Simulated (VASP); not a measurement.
# TiSb (zincblende type) (F-43m) in VASP: a series of runs

Runs on TiSb (zincblende type). Level: PBE. Tasks: electric field gradients.

All numbers are computed with VASP 6.6.1; they aren't measurements. Logs are shortened: lines on timing, memory, paths and dates and some standing lists are left out, and cuts for length are marked.

## 1. The cell of the first run

The structure is cubic, space group F-43m (No. 216). The conventional cell has a = 6.386 Å, b = 6.386 Å, c = 6.386 Å, α = 90.00°, β = 90.00°, γ = 90.00°. Ti (site symmetry -43m) has 4 Sb at 2.77 Å within 3.6 Å. Sb (site symmetry -43m) has 4 Ti at 2.77 Å within 3.6 Å.

## 2. Electric field gradients, PBE (32.55 Å³/atom)

File INCAR:

```
PREC     = Accurate       # precision mode
ENCUT    = 400            # plane-wave cutoff, eV
EDIFF    = 1E-8           # SCF threshold, eV
ISMEAR   = -1             # smearing method
SIGMA    = 0.05           # smearing width, eV
LREAL    = F              # projectors in reciprocal space
LASPH    = T              # aspherical terms in the spheres
NELM     = 120            # most SCF steps
ALGO     = Normal         # electronic algorithm
ISIF     = 2              # what is computed and relaxed
LWAVE    = F              # write WAVECAR
LCHARG   = F              # write CHGCAR
GGA      = PE             # functional
LEFG     = T            
NBANDS   = 16             # bands
GGA_COMPAT= F
```

File KPOINTS:

```
regular mesh
0
Gamma
  9 9 9
```

File POSCAR:

```
TiSb
1.0
    0.0000000000      3.1929139187      3.1929139187
    3.1929139187      0.0000000000      3.1929139187
    3.1929139187      3.1929139187      0.0000000000
Ti Sb
1 1
Direct
    0.0000000000      0.0000000000      0.0000000000
    0.2500000000      0.2500000000      0.2500000000
```

Potentials or basis: VASP PAW PBE potentials, release 64 (Ti_sv, Sb).

The run is started by

```
$ cat potpaw_PBE.64/Ti_sv/POTCAR potpaw_PBE.64/Sb/POTCAR > POTCAR
$ mpirun -np 1 vasp_std > vasp.out
```

OUTCAR:

```text
PREC = Accurate
   ENCUT = 400
   EDIFF = 1E-8
   ISMEAR = -1
   LREAL = F
   LASPH = T
   NELM = 120
   ISIF = 2
   GGA = PE

 ion  position               nearest neighbor table
   1  0.000  0.000  0.000-   2 2.77   2 2.77   2 2.77   2 2.77
   2  0.250  0.250  0.250-   1 2.77   1 2.77   1 2.77   1 2.77

  LATTYP: Found a face centered cubic cell.
 ALAT       =     6.3858278374

  Lattice vectors:

 A1 = (   0.0000000000,   3.1929139187,   3.1929139187)
 A2 = (   3.1929139187,   0.0000000000,   3.1929139187)
 A3 = (   3.1929139187,   3.1929139187,   0.0000000000)

Analysis of symmetry for initial positions (statically):
=====================================================================
 Subroutine PRICEL returns:
 Original cell was already a primitive cell.

 Routine SETGRP: Setting up the symmetry group for a
 face centered cubic supercell.

 Subroutine GETGRP returns: Found 24 space group operations
 (whereof 24 operations were pure point group operations)
 out of a pool of 48 trial point group operations.

The static configuration has the point symmetry T_d .

Analysis of symmetry for dynamics (positions and initial velocities):
=====================================================================
 Subroutine PRICEL returns:
 Original cell was already a primitive cell.

 Routine SETGRP: Setting up the symmetry group for a
 face centered cubic supercell.

 Subroutine GETGRP returns: Found 24 space group operations
 (whereof 24 operations were pure point group operations)
 out of a pool of 48 trial point group operations.

The dynamic configuration has the point symmetry T_d .

 Subroutine INISYM returns: Found 24 space group operations
 (whereof 24 operations are pure point group operations),
 and found     1 'primitive' translations

----------------------------------------------------------------------------------------

                                     Primitive cell

  volume of cell :      65.1016

  direct lattice vectors                    reciprocal lattice vectors
     0.000000000  3.192913919  3.192913919    -0.156596768  0.156596768  0.156596768
     3.192913919  0.000000000  3.192913919     0.156596768 -0.156596768  0.156596768
     3.192913919  3.192913919  0.000000000     0.156596768  0.156596768 -0.156596768

  length of vectors
     4.515462167  4.515462167  4.515462167     0.271233558  0.271233558  0.271233558

  position of ions in fractional coordinates (direct lattice)
     0.000000000  0.000000000  0.000000000
     0.250000000  0.250000000  0.250000000

  ion indices of the primitive-cell ions
   primitive index   ion index
                 1           1
                 2           2

----------------------------------------------------------------------------------------

 KPOINTS: regular mesh

Automatic generation of k-mesh.
 Grid dimensions read from file:
 generate k-points for:    9    9    9

 Generating k-lattice:

  Cartesian coordinates                     Fractional coordinates (reciprocal lattice)
    -0.017399641  0.017399641  0.017399641     0.111111111  0.000000000  0.000000000
     0.017399641 -0.017399641  0.017399641     0.000000000  0.111111111  0.000000000
     0.017399641  0.017399641 -0.017399641     0.000000000  0.000000000  0.111111111

  Length of vectors
     0.030137062  0.030137062  0.030137062

  Shift w.r.t. Gamma in fractional coordinates (k-lattice)
     0.000000000  0.000000000  0.000000000

 Subroutine IBZKPT returns following result:
 ===========================================

 Found     35 irreducible k-points:

 Following reciprocal coordinates:
            Coordinates               Weight
  0.000000  0.000000  0.000000      1.000000
  0.111111  0.000000  0.000000      8.000000
  0.222222  0.000000  0.000000      8.000000
  0.333333  0.000000  0.000000      8.000000
  0.444444  0.000000  0.000000      8.000000
  0.111111  0.111111  0.000000      6.000000
[... 16 lines left out ...]
 -0.333333  0.333333  0.000000     12.000000
  0.444444  0.444444  0.000000      6.000000
 [... further k-points ...]
   k-points           NKPTS =     35   k-points in BZ     NKDIM =     35   number of bands    NBANDS=     16
   number of dos      NEDOS =    301   number of ions     NIONS =      2
   total plane-waves  NPLWV =  27000
   dimension x,y,z NGX =    30 NGY =   30 NGZ =   30
   dimension x,y,z NGXF=    60 NGYF=   60 NGZF=   60
   ions per type =               1   1
   NGX,Y,Z   is equivalent  to a cutoff of  11.05, 11.05, 11.05 a.u.
   NGXF,Y,Z  is equivalent  to a cutoff of  22.09, 22.09, 22.09 a.u.
 SYSTEM =  unknown system
   PREC   = accura    normal or accurate (medium, high low for compatibility)
   ISTART =      0    job   : 0-new  1-cont  2-samecut
   ICHARG =      2    charge: 1-file 2-atom 10-const
   ISPIN  =      1    spin polarized calculation?
   LNONCOLLINEAR =      F non collinear calculations
   LSORBIT =      F    spin-orbit coupling
   LASPH  =      T    aspherical Exc in radial PAW
   ENCUT  =  400.0 eV  29.40 Ry    5.42 a.u.   7.36  7.36  7.36*2*pi/ulx,y,z
   NELM   =    120;   NELMIN=  2; NELMDL= -5     # of ELM steps
   EDIFF  = 0.1E-07   stopping-criterion for ELM
   LREAL  =      F    real-space projection
   EDIFFG = 0.1E-06   stopping-criterion for IOM
   NSW    =      0    number of steps for IOM
   IBRION =     -1    ionic relax: 0-MD 1-quasi-New 2-CG
   NFREE  =      0    steps in history (QN), initial steepest desc. (CG)
   ISIF   =      2    stress and relaxation
   ISYM   =      2    0-nonsym 1-usesym 2-fastsym
   POTIM  = 0.5000    time-step for ionic-motion
   TEBEG  =    0.0;   TEEND  =   0.0 temperature during run
   PSTRESS=    0.0 pullay stress
   NELECT =      17.0000    total number of electrons
   NUPDOWN=      -1.0000    fix difference up-down
   EMIN   =  10.00;   EMAX   =-10.00  energy-range for DOS
   EFERMI =   0.00;   METHOD = LEGACY
   ISMEAR =    -1;   SIGMA  =   0.05  broadening in eV -4-tet -1-fermi 0-gaus
   EFERMI_NEDOS =   21; number of points for ismear=-14 and -15
   IALGO  =     38    algorithm
   IMIX   =      4    mixing-type and parameters
     AMIX     =   0.40;   BMIX     =  1.00
     AMIX_MAG =   1.60;   BMIX_MAG =  1.00
  volume/ion in A,a.u.               =      32.55       219.66
  Fermi-wavevector in a.u.,A,eV,Ry     =   1.046391  1.977392 14.897479  1.094934
  Thomas-Fermi vector in A             =   2.181227
   LORBIT       =      0    0 simple, 1 ext, 2 COOP (PROOUT), +10 PAW based schemes
   GGA     = PE    functional components
   LHFCALC =     F    Hartree Fock is set to
   AEXX    =    0.0000 exact exchange contribution
   IVDW    =     0    specifies the selected vdW correction
   LEPSILON=     F    determine dielectric tensor
   LRPA    =     F    only Hartree local field effects (RPA)
 non-spin polarized calculation
  energy-cutoff  :      400.00
  volume of cell :       65.10
 maximum number of plane-waves:      1243
 NGX is ok and might be reduce to    30
   NGX = 15   NGY = 15   NGZ = 15

 number of electron      16.9999993 magnetization

 Free energy of the ion-electron system (eV)
  ---------------------------------------------------
  ext. energy  EPLUGINS =         0.00000000
  ---------------------------------------------------
  free energy    TOTEN  =       -11.44040097 eV

  energy without entropy =      -11.41242715  energy(sigma->0) =      -11.42641406

 E-fermi :   4.4726     XC(G=0):  -8.7251

 val. band max:        4.4636619341   @ k =  -0.4444   0.2222   0.0000
 cond. band min:       4.4975397708   @ k =  -0.2222   0.3333   0.1111
 fundamental gap:      0.0338778367
 Fermi energy:         4.4725633007

 k-point     1 :       0.0000    0.0000    0.0000
  band No.  band energies     occupation
      1     -53.3024      2.00000
      2     -29.5591      2.00000
      3     -29.5591      2.00000
      4     -29.5591      2.00000
      5      -5.2422      2.00000
      6       2.5961      2.00000
[... 8 lines left out ...]
     15      10.1983      0.00000
     16      10.1983      0.00000

 k-point     2 :       0.1111    0.0000    0.0000
  band No.  band energies     occupation
      1     -53.3019      2.00000
      2     -29.5600      2.00000
      3     -29.5592      2.00000
      4     -29.5592      2.00000
      5      -5.1609      2.00000
      6       2.3830      2.00000
[... 8 lines left out ...]
     15      10.3994      0.00000
     16      10.4489      0.00000

 k-point     3 :       0.2222    0.0000    0.0000
  band No.  band energies     occupation
      1     -53.3015      2.00000
      2     -29.5625      2.00000
      3     -29.5596      2.00000
      4     -29.5596      2.00000
      5      -4.9408      2.00000
      6       1.8819      2.00000
[... 8 lines left out ...]
     15      10.8491      0.00000
     16      10.8532      0.00000

 k-point     4 :       0.3333    0.0000    0.0000
  band No.  band energies     occupation
      1     -53.3013      2.00000
      2     -29.5653      2.00000
      3     -29.5600      2.00000
      4     -29.5600      2.00000
      5      -4.6582      2.00000
      6       1.3369      2.00000
[... 8 lines left out ...]
     15      10.9719      0.00000
     16      10.9719      0.00000
[... 324 lines left out ...]
 k-point    22 :      -0.4444    0.3333    0.0000
  band No.  band energies     occupation
      1     -53.3011      2.00000
      2     -29.5667      2.00000
      3     -29.5628      2.00000
      4     -29.5616      2.00000
      5      -4.1775      2.00000
      6       1.2544      2.00000
[... 8 lines left out ...]
     15      10.6078      0.00000
     16      12.9075      0.00000

 k-point    23 :      -0.3333    0.3333    0.0000
  band No.  band energies     occupation
      1     -53.3011      2.00000
      2     -29.5664      2.00000
      3     -29.5633      2.00000
      4     -29.5612      2.00000
      5      -4.2067      2.00000
      6       1.5876      2.00000
[... 8 lines left out ...]
     15      11.4833      0.00000
     16      12.4306      0.00000

 k-point    24 :       0.4444    0.4444    0.0000
  band No.  band energies     occupation
      1     -53.3011      2.00000
      2     -29.5672      2.00000
      3     -29.5620      2.00000
      4     -29.5620      2.00000
      5      -4.1754      2.00000
      6       0.9870      2.00000
[... 8 lines left out ...]
     15       9.4436      0.00000
     16      14.9065      0.00000

 [... further k-points ...]

------------------------ aborting loop because EDIFF is reached ----------------------------------------

  FORCE on cell =-STRESS in cart. coord.  units (eV):
  Direction    XX          YY          ZZ          XY          YZ          ZX
  --------------------------------------------------------------------------------------
  -------------------------------------------------------------------------------------
  Total       -1.1616510     -1.1616510     -1.1616510      0.0000000     -0.0000000      0.0000000
  in kB      -28.5887136    -28.5887136    -28.5887136      0.0000000     -0.0000000      0.0000000
  external PRESSURE =     -28.5887136 kB  Pullay stress =       0.0000000 kB

 VOLUME and BASIS-vectors are now :
 -----------------------------------------------------------------------------
  energy-cutoff  :      400.00
  volume of cell :       65.10
      direct lattice vectors                 reciprocal lattice vectors
     0.000000000  3.192913919  3.192913919    -0.156596768  0.156596768  0.156596768
     3.192913919  0.000000000  3.192913919     0.156596768 -0.156596768  0.156596768
     3.192913919  3.192913919  0.000000000     0.156596768  0.156596768 -0.156596768

 POSITION                                       TOTAL-FORCE (eV/Angst)
 -----------------------------------------------------------------------------------
      0.00000      0.00000      0.00000        -0.000000     -0.000000     -0.000000
      1.59646      1.59646      1.59646         0.000000      0.000000      0.000000
 -----------------------------------------------------------------------------------
    total drift:                               -0.000000     -0.000000      0.000000

  FREE ENERGIE OF THE ION-ELECTRON SYSTEM (eV)
  ---------------------------------------------------
  free  energy   TOTEN  =       -11.4404009686 eV

  energy  without entropy=      -11.4124271535  energy(sigma->0) =      -11.42641406

 Electric field gradients (V/A^2)
---------------------------------------------------------------------
 ion       V_xx      V_yy      V_zz      V_xy      V_xz      V_yz
---------------------------------------------------------------------
   1      -0.000     0.000     0.000    -0.002    -0.002    -0.002
   2      -0.000     0.000     0.000     0.000     0.000     0.000
---------------------------------------------------------------------

 Electric field gradients after diagonalization (V/A^2)
 (convention: |V_zz| > |V_xx| > |V_yy|)
----------------------------------------------------------------------
 ion       V_xx      V_yy      V_zz     asymmetry (V_yy - V_xx)/ V_zz
----------------------------------------------------------------------
   1       0.002     0.002    -0.004       0.000
   2      -0.000    -0.000     0.000       0.000
----------------------------------------------------------------------

           NMR quadrupolar parameters

 Cq : quadrupolar parameter    Cq=e*Q*V_zz/h
 eta: asymmetry parameters     (V_yy - V_xx)/ V_zz
 Q  : nuclear electric quadrupole moment in mb (millibarn)
----------------------------------------------------------------------
 ion       Cq(MHz)       eta       Q (mb)
----------------------------------------------------------------------
   1      -0.000       0.000       1.000
   2       0.000       0.000       1.000
----------------------------------------------------------------------
```

Run time: 37 s. Hardware: 1 thread of Intel Xeon (Emerald Rapids), shared host; peak memory 0.18 GiB.

What came out:

```
Free energy                             : -11.4404 eV
Pressure                                : -2.9 GPa
Band gap on the k mesh                  : zero (an odd number of electrons rules out a gap without spin polarisation)
Largest electric field gradient by atom : under 0.05 V/Å² on every atom
```

Levels at points of the mesh, in eV from the Fermi level:
| k point | band 4 | band 5 | band 6 | band 7 | band 8 | band 9 | band 10 | band 11 | band 12 | band 13 |
| --- | --- | --- | --- | --- | --- | --- | --- | --- | --- | --- |
| (0.00, 0.00, 0.00) | -34.03 | -9.71 | -1.88 | -1.88 | -1.88 | 0.27 | 0.27 | 2.88 | 3.69 | 3.69 |

Caveat: spin-orbit coupling is left out, which moves the levels of the heavy elements; an odd number of electrons without spin polarisation forces a metal; a magnetic or distorted state may lie lower.

(Continued in part 2 of 2.)

The gap in the log of VASP goes by the Fermi energy; the results here count the filled bands.